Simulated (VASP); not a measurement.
All values below come from PBE GGA, VASP's PBE PAW potentials (set 64) (plane waves; VASP).

A VASP calculation is set up with these files.

**POSCAR**
```
Be2C
1
    0.0000000000     2.1645254480     2.1645254480
    2.1645254480     0.0000000000     2.1645254480
    2.1645254480     2.1645254480     0.0000000000
Be C
2 1
Direct
  0.2500000000   0.2500000000   0.2500000000
  0.7500000000   0.7500000000   0.7500000000
  0.0000000000   0.0000000000   0.0000000000
```

File KPOINTS:
```
Automatic mesh
0
Gamma
6 6 6
0 0 0
```

**INCAR**
```
SYSTEM  =  Be2C
PREC  =  Accurate; ENCUT  =  520; LREAL  =  .FALSE.
LASPH  =  .TRUE.
EDIFF  =  1E-6; NELM  =  100; ALGO  =  Normal
ISMEAR  =  0; SIGMA  =  0.05
GGA  =  PE
LWAVE  =  .TRUE.; LCHARG  =  .FALSE.
```

POTCAR, in this order: Be C (PBE.64 set). Program: vasp_std.

Output

### OSZICAR
```
       N       E                     dE             d eps       ncg     rms          rms(c)
DAV:   1     0.517612584846E+01    0.51761E+01   -0.39038E+03   256   0.906E+02
DAV:   2    -0.180824410043E+02   -0.23259E+02   -0.22583E+02   376   0.133E+02
DAV:   3    -0.185539894632E+02   -0.47155E+00   -0.44756E+00   272   0.188E+01
DAV:   4    -0.185585647935E+02   -0.45753E-02   -0.45753E-02   472   0.197E+00
DAV:   5    -0.185585662162E+02   -0.14227E-05   -0.14227E-05   256   0.175E-02    0.535E+00
DAV:   6    -0.175150760899E+02    0.10435E+01   -0.41539E+00   264   0.115E+01    0.215E+00
DAV:   7    -0.174589719931E+02    0.56104E-01   -0.15664E-01   360   0.320E+00    0.126E+00
DAV:   8    -0.174497407093E+02    0.92313E-02   -0.99620E-03   256   0.147E+00    0.146E-01
DAV:   9    -0.174497801644E+02   -0.39455E-04   -0.58936E-05   416   0.742E-02    0.114E-01
DAV:  10    -0.174498262634E+02   -0.46099E-04   -0.15228E-04   264   0.105E-01    0.133E-02
DAV:  11    -0.174498215199E+02    0.47434E-05   -0.39697E-05   296   0.357E-02    0.237E-03
DAV:  12    -0.174498214872E+02    0.32713E-07   -0.86091E-07   192   0.961E-03
   1 F= -.17449821E+02 E0= -.17449821E+02  d E =-.356113E-14
```

**OUTCAR**
```
------------------------ aborting loop because EDIFF is reached ----------------------------------------
  FORCE on cell =-STRESS in cart. coord.  units (eV):
  Direction    XX          YY          ZZ          XY          YZ          ZX
  --------------------------------------------------------------------------------------
  Total        0.0368541      0.0368541      0.0368541      0.0000000      0.0000000      0.0000000
  in kB        2.9112443      2.9112443      2.9112443      0.0000000      0.0000000      0.0000000
  external PRESSURE =       2.9112443 kB  Pullay stress =       0.0000000 kB
  volume of cell :       20.28
      direct lattice vectors                 reciprocal lattice vectors
     0.000000000  2.164525448  2.164525448    -0.230997515  0.230997515  0.230997515
     2.164525448  0.000000000  2.164525448     0.230997515 -0.230997515  0.230997515
     2.164525448  2.164525448  0.000000000     0.230997515  0.230997515 -0.230997515
  FREE ENERGIE OF THE ION-ELECTRON SYSTEM (eV)
  ---------------------------------------------------
  free  energy   TOTEN  =       -17.4498214872 eV

  energy  without entropy=      -17.4498214872  energy(sigma->0) =      -17.44982149
```
(Selected blocks of OUTCAR.)

The compound is Be2C in the antifluorite structure. It was relaxed first.
